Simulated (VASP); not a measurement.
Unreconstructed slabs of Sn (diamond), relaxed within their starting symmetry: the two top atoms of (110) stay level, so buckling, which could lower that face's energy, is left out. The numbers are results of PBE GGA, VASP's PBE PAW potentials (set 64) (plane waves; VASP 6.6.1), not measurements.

Slab and bulk use different k-meshes, so the surface energy is good to a few per cent at best.

Task: Order the faces (110) [16 atoms], (100) [12 atoms], (111) [8 atoms] by surface energy, lowest first.

Result: (111) [8 atoms] (0.65 J/m²), (110) [16 atoms] (0.77 J/m²), (100) [12 atoms] (0.88 J/m²)

Task: And what are their work functions?

Result: (110) [16 atoms] 4.39 eV, (100) [12 atoms] 4.55 eV, (111) [8 atoms] 4.32 eV.

Runs of the series that failed, ran out of time, didn't relax or are held back are left out, and each face is given by its thickest slab.

The cell is a thin slab with vacuum, built from Sn (diamond, grey tin, stable below 13 °C).
